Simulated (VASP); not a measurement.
# LaMg2 (Fd-3m) in VASP: notebook, part 2 of 2

VASP 6.6.1. Earlier steps stand in the parts before.

**3. Single point, PBEsol**

This run uses another cell than the first one, of 27.25 Å³/atom.

Input file INCAR:

```
SYSTEM = LaMg2
PREC     = Accurate       ! precision mode
ENCUT    = 600            ! plane-wave cutoff, eV
EDIFF    = 1E-6           ! SCF threshold, eV
ISMEAR   = 0              ! smearing method
SIGMA    = 0.05           ! smearing width, eV
LREAL    = .False.        ! projectors in reciprocal space
LASPH    = .True.         ! aspherical terms in the spheres
NELM     = 200            ! most SCF steps
ALGO     = Normal         ! electronic algorithm
ISIF     = 2              ! what is computed and relaxed
LWAVE    = .False.        ! write WAVECAR
LCHARG   = .False.        ! write CHGCAR
GGA      = PS             ! functional
NBANDS   = 24             ! bands
GGA_COMPAT= .False.      
LMAXMIX  = 6              ! l up to which the mixer works
```

Input file KPOINTS:

```
regular mesh
0
Gamma
  6 6 6
  0 0 0
```

Input file POSCAR:

```
LaMg2
1.0
    0.0000000000      4.3402810799      4.3402810799
    4.3402810799      0.0000000000      4.3402810799
    4.3402810799      4.3402810799      0.0000000000
La Mg
2 4
Direct
    0.7500000000      0.7500000000      0.7500000000
    0.5000000000      0.5000000000      0.5000000000
    0.1250000000      0.1250000000      0.1250000000
    0.6250000000      0.1250000000      0.1250000000
    0.1250000000      0.6250000000      0.1250000000
    0.1250000000      0.1250000000      0.6250000000
```

Potentials or basis: VASP PAW PBE potentials, release 64 (La, Mg).

The run is started by

```bash
$ cat potpaw_PBE.64/La/POTCAR potpaw_PBE.64/Mg/POTCAR > POTCAR
$ mpirun -np 1 vasp_std > vasp.out
```

OUTCAR:

```text
SYSTEM = LaMg2
   PREC = Accurate
   ENCUT = 600
   EDIFF = 1E-6
   ISMEAR = 0
   LREAL = .False.
   LASPH = .True.
   NELM = 200
   ISIF = 2
   GGA = PS

 ion  position               nearest neighbor table
   1  0.750  0.750  0.750-   4 3.60   5 3.60   3 3.60   4 3.60   6 3.60   3 3.60   5 3.60   6 3.60
                             3 3.60   4 3.60   5 3.60   6 3.60
   2  0.500  0.500  0.500-   3 3.60   5 3.60   6 3.60   3 3.60   4 3.60   6 3.60   4 3.60   5 3.60
                             3 3.60   4 3.60   5 3.60   6 3.60
   3  0.125  0.125  0.125-   4 3.07   5 3.07   6 3.07   6 3.07   5 3.07   4 3.07   2 3.60   1 3.60
[... 637 lines left out ...]
  -------------------------------------------------------------------------------------
  Total        0.0118255      0.0118255      0.0118255      0.0000000      0.0000000      0.0000000
  in kB        0.1158639      0.1158639      0.1158639      0.0000000      0.0000000      0.0000000
  external PRESSURE =       0.1158639 kB  Pullay stress =       0.0000000 kB

 VOLUME and BASIS-vectors are now :
 -----------------------------------------------------------------------------
  energy-cutoff  :      600.00
  volume of cell :      163.52
      direct lattice vectors                 reciprocal lattice vectors
     0.000000000  4.340281080  4.340281080    -0.115199912  0.115199912  0.115199912
     4.340281080  0.000000000  4.340281080     0.115199912 -0.115199912  0.115199912
     4.340281080  4.340281080  0.000000000     0.115199912  0.115199912 -0.115199912

 POSITION                                       TOTAL-FORCE (eV/Angst)
 -----------------------------------------------------------------------------------
      6.51042      6.51042      6.51042         0.000000      0.000000      0.000000
      4.34028      4.34028      4.34028        -0.000000     -0.000000     -0.000000
      1.08507      1.08507      1.08507        -0.000000     -0.000000      0.000000
      1.08507      3.25521      3.25521        -0.000000     -0.000000      0.000000
      3.25521      1.08507      3.25521        -0.000000     -0.000000      0.000000
      3.25521      3.25521      1.08507        -0.000000     -0.000000      0.000000
 -----------------------------------------------------------------------------------
    total drift:                               -0.000000      0.000000     -0.000000

  FREE ENERGIE OF THE ION-ELECTRON SYSTEM (eV)
  ---------------------------------------------------
  free  energy   TOTEN  =       -18.2395265604 eV

  energy  without entropy=      -18.2329960517  energy(sigma->0) =      -18.23626131
```

OSZICAR:

```text
N       E                     dE             d eps       ncg     rms          rms(c)
DAV:   1     0.311597954837E+03    0.31160E+03   -0.10999E+04   768   0.152E+03
DAV:   2     0.428693733002E+02   -0.26873E+03   -0.26077E+03  1112   0.277E+02
DAV:   3    -0.134741480054E+02   -0.56344E+02   -0.54776E+02  1120   0.146E+02
DAV:   4    -0.181474269497E+02   -0.46733E+01   -0.43215E+01  1528   0.372E+01
DAV:   5    -0.185840137211E+02   -0.43659E+00   -0.42650E+00  1280   0.118E+01    0.352E+00
DAV:   6    -0.182757408880E+02    0.30827E+00   -0.21508E+00  1512   0.750E+00    0.174E+00
DAV:   7    -0.182541858034E+02    0.21555E-01   -0.99026E-02  1288   0.223E+00    0.104E+00
DAV:   8    -0.182395297499E+02    0.14656E-01   -0.35184E-02  1496   0.133E+00    0.142E-01
DAV:   9    -0.182394507150E+02    0.79035E-04   -0.25914E-03  1240   0.354E-01    0.690E-02
DAV:  10    -0.182394866520E+02   -0.35937E-04   -0.89462E-04  1528   0.257E-01    0.234E-02
DAV:  11    -0.182394894944E+02   -0.28423E-05   -0.73314E-05  1256   0.461E-02    0.217E-02
DAV:  12    -0.182395142380E+02   -0.24744E-04   -0.11039E-04  1248   0.633E-02    0.880E-03
DAV:  13    -0.182395241427E+02   -0.99047E-05   -0.64499E-05  1464   0.367E-02    0.681E-03
DAV:  14    -0.182395266556E+02   -0.25129E-05   -0.12849E-05  1480   0.188E-02    0.436E-03
DAV:  15    -0.182395265604E+02    0.95223E-07   -0.91425E-06  1336   0.192E-02
   1 F= -.18239527E+02 E0= -.18236261E+02  d E =-.653051E-02
```

It took 2.1 min on 1 thread of Intel Xeon 8259CL, shared host; peak memory 0.4 GiB.

Results:

* Free energy: -18.2395 eV
* Pressure: 0.0 GPa
* Band gap on the k mesh: zero (bands 15 and 16 overlap by 1.01 eV)

Levels at points of the mesh, in eV from the Fermi level:
```csv
k point,band 11,band 12,band 13,band 14,band 15,band 16,band 17,band 18,band 19,band 20
"(0.00, 0.00, 0.00)",-1.08,-0.95,-0.89,-0.89,-0.89,-0.58,-0.58,-0.58,1.25,1.65
"(0.50, 0.00, 0.00)",-1.82,-1.82,-0.98,-0.36,-0.36,0.04,0.67,0.67,1.41,1.41
"(0.50, 0.50, 0.00)",-1.52,-1.52,-1.21,-1.21,0.35,0.35,0.63,0.63,1.32,1.32
```

Caveat: the PAW data sets were made with another functional, which shifts forces and pressure a little; spin-orbit coupling is left out, which moves the levels of the heavy elements.

**4. Single point, PBEsol**

Input file INCAR:

```
PREC     = Accurate       # precision mode
ENCUT    = 600            # plane-wave cutoff, eV
EDIFF    = 1E-6           # SCF threshold, eV
ISMEAR   = 0              # smearing method
SIGMA    = 0.05           # smearing width, eV
LREAL    = F              # projectors in reciprocal space
LASPH    = T              # aspherical terms in the spheres
NELM     = 200            # most SCF steps
ALGO     = Normal         # electronic algorithm
ISIF     = 2              # what is computed and relaxed
LWAVE    = F              # write WAVECAR
LCHARG   = F              # write CHGCAR
GGA      = PS             # functional
NBANDS   = 78             # bands
GGA_COMPAT= F            
LMAXMIX  = 6              # l up to which the mixer works
```

Input file KPOINTS:

```
Automatic mesh
0
Gamma
  3 3 3
```

Input file POSCAR:

```
LaMg2
1.0
    0.0000000000     -8.6805621597      0.0000000000
    0.0000000000      0.0000000000      8.6805621597
   -8.6805621597      0.0000000000      0.0000000000
La Mg
8 16
Direct
    0.7500000000      0.7500000000      0.7500000000
    0.2500000000      0.7500000000      0.2500000000
    0.7500000000      0.2500000000      0.2500000000
    0.2500000000      0.2500000000      0.7500000000
    0.0000000000      0.5000000000      0.0000000000
    0.5000000000      0.5000000000      0.5000000000
    0.0000000000      0.0000000000      0.5000000000
    0.5000000000      0.0000000000      0.0000000000
    0.3750000000      0.1250000000      0.3750000000
    0.8750000000      0.1250000000      0.8750000000
    0.3750000000      0.6250000000      0.8750000000
    0.8750000000      0.6250000000      0.3750000000
    0.1250000000      0.3750000000      0.3750000000
    0.6250000000      0.3750000000      0.8750000000
    0.1250000000      0.8750000000      0.8750000000
    0.6250000000      0.8750000000      0.3750000000
    0.3750000000      0.3750000000      0.1250000000
    0.8750000000      0.3750000000      0.6250000000
    0.3750000000      0.8750000000      0.6250000000
    0.8750000000      0.8750000000      0.1250000000
    0.1250000000      0.1250000000      0.1250000000
    0.6250000000      0.1250000000      0.6250000000
    0.1250000000      0.6250000000      0.6250000000
    0.6250000000      0.6250000000      0.1250000000
```

The run is started by

```bash
$ cat potpaw_PBE.64/La/POTCAR potpaw_PBE.64/Mg/POTCAR > POTCAR
$ mpirun -np 1 vasp_std > vasp.out
```

Run time: 28 min. Hardware: 1 thread of Intel Xeon 8259CL, shared host; peak memory 0.8 GiB.

It converged, with:

* Free energy: -72.9695 eV
* Pressure: 0.0 GPa
* Band gap on the k mesh: zero (bands 60 and 61 overlap by 0.01 eV)

Levels at points of the mesh, in eV from the Fermi level:
```
           k point  band 58  band 59  band 60  band 61  band 62  band 63
(0.00, 0.00, 0.00)    -0.53    -0.53    -0.53     0.39     0.39     0.39
```

Caveat: the PAW data sets were made with another functional, which shifts forces and pressure a little; spin-orbit coupling is left out, which moves the levels of the heavy elements.

**5. Relaxation of cell and atoms, PBEsol**

Input file INCAR:

```
SYSTEM = LaMg2
PREC = Accurate
ENCUT = 600
EDIFF = 1E-7
ISMEAR = 0
SIGMA = 0.05
LREAL = .False.
LASPH = .True.
NELM = 200
ALGO = Normal
ISIF = 3
LWAVE = .False.
LCHARG = .False.
GGA = PS
IBRION = 2
NSW = 100
EDIFFG = -0.005
GGA_COMPAT = .False.
NELMIN = 4
LMAXMIX = 6
```

Input file KPOINTS:

```
regular mesh
0
Gamma
  6 6 6
  0 0 0
```

Input file POSCAR:

```
LaMg2
1.0
    0.0000000000      4.4080958000      4.4080958000
    4.4080958000      0.0000000000      4.4080958000
    4.4080958000      4.4080958000      0.0000000000
La Mg
2 4
Direct
    0.7500000000      0.7500000000      0.7500000000
    0.5000000000      0.5000000000      0.5000000000
    0.1250000000      0.1250000000      0.1250000000
    0.6250000000      0.1250000000      0.1250000000
    0.1250000000      0.6250000000      0.1250000000
    0.1250000000      0.1250000000      0.6250000000
```

The run is started by

```bash
$ cat potpaw_PBE.64/La/POTCAR potpaw_PBE.64/Mg/POTCAR > POTCAR
$ mpirun -np 1 vasp_std > vasp.out
```

Wall time 15 min (1 thread of Intel Xeon 8259CL, shared host); peak memory 0.4 GiB.

The run converged. Its results:

```yaml
Free_energy: -18.2397 eV
Relaxed_volume: 27.26 Å³/atom
Relaxed_cell: a = 6.139 Å, b = 6.139 Å, c = 6.139 Å, α = 60.00°, β = 60.00°, γ = 60.00°
Space_group_after_relaxing_to_0.1_Å: Fd-3m (No. 227)
Energy_gained_by_relaxing: 6.8 meV/atom
Ionic_steps: 3
Pressure_after_relaxing: 0.0 GPa
Band_gap_on_the_k_mesh: zero (bands 15 and 16 overlap by 1.01 eV)
```

Step by step:
```csv
step,energy change (eV),largest force (eV/Å),pressure (GPa),volume (Å³)
1,0.0000,0.0000,-1.63,171.31
2,-0.0405,0.0000,-0.15,164.22
3,-0.0408,0.0000,0.00,163.57
```

Final structure:
```xyz
6
Lattice="0.0000 4.3407 4.3407 4.3407 0.0000 4.3407 4.3407 4.3407 0.0000" Properties=species:S:1:pos:R:3 pbc="T T T"
La    6.5110    6.5110    6.5110
La    4.3407    4.3407    4.3407
Mg    1.0852    1.0852    1.0852
Mg    1.0852    3.2555    3.2555
Mg    3.2555    1.0852    3.2555
Mg    3.2555    3.2555    1.0852
```

Levels at points of the mesh, in eV from the Fermi level:
```csv
k point,band 12,band 13,band 14,band 15,band 16,band 17,band 18,band 19
"(0.00, 0.00, 0.00)",-0.95,-0.89,-0.89,-0.89,-0.58,-0.58,-0.58,1.25
"(0.50, 0.00, 0.00)",-1.82,-0.98,-0.36,-0.36,0.04,0.67,0.67,1.41
"(0.50, 0.50, 0.00)",-1.52,-1.21,-1.21,0.35,0.35,0.63,0.63,1.32
```

Caveat: the PAW data sets were made with another functional, which shifts forces and pressure a little; spin-orbit coupling is left out, which moves the levels of the heavy elements.

**6. Summary**

| task | cell | k mesh | smearing | gap on the mesh (eV) | pressure (GPa) |
| --- | --- | --- | --- | --- | --- |
| single point | a = 6.234 Å, angles 60.0°, 6 atoms, atomic positions A | 4 × 4 × 4 | gaussian 0.1 eV | none | -1.6 |
| single point | a = 6.138 Å, angles 60.0°, 6 atoms, atomic positions A | 6 × 6 × 6 | gaussian 0.05 eV | none | 0.0 |
| single point | a = 8.681 Å, 24 atoms, atomic positions B | 3 × 3 × 3 | gaussian 0.05 eV | none | 0.0 |
| relaxation of cell and atoms | relaxed from a = 6.234 Å, angles 60.0°, 6 atoms, atomic positions A | 6 × 6 × 6 | gaussian 0.05 eV | none | 0.0 |

Alike in all rows: level PBEsol; potentials or basis VASP PAW PBE potentials, release 64 (La, Mg); no spin polarisation; cutoff (eV) 600.

Caveats: the PAW data sets were made with another functional, which shifts forces and pressure a little; spin-orbit coupling is left out, which moves the levels of the heavy elements.

Total energies depend on the potentials used, so only differences within one code and one set of settings carry meaning.
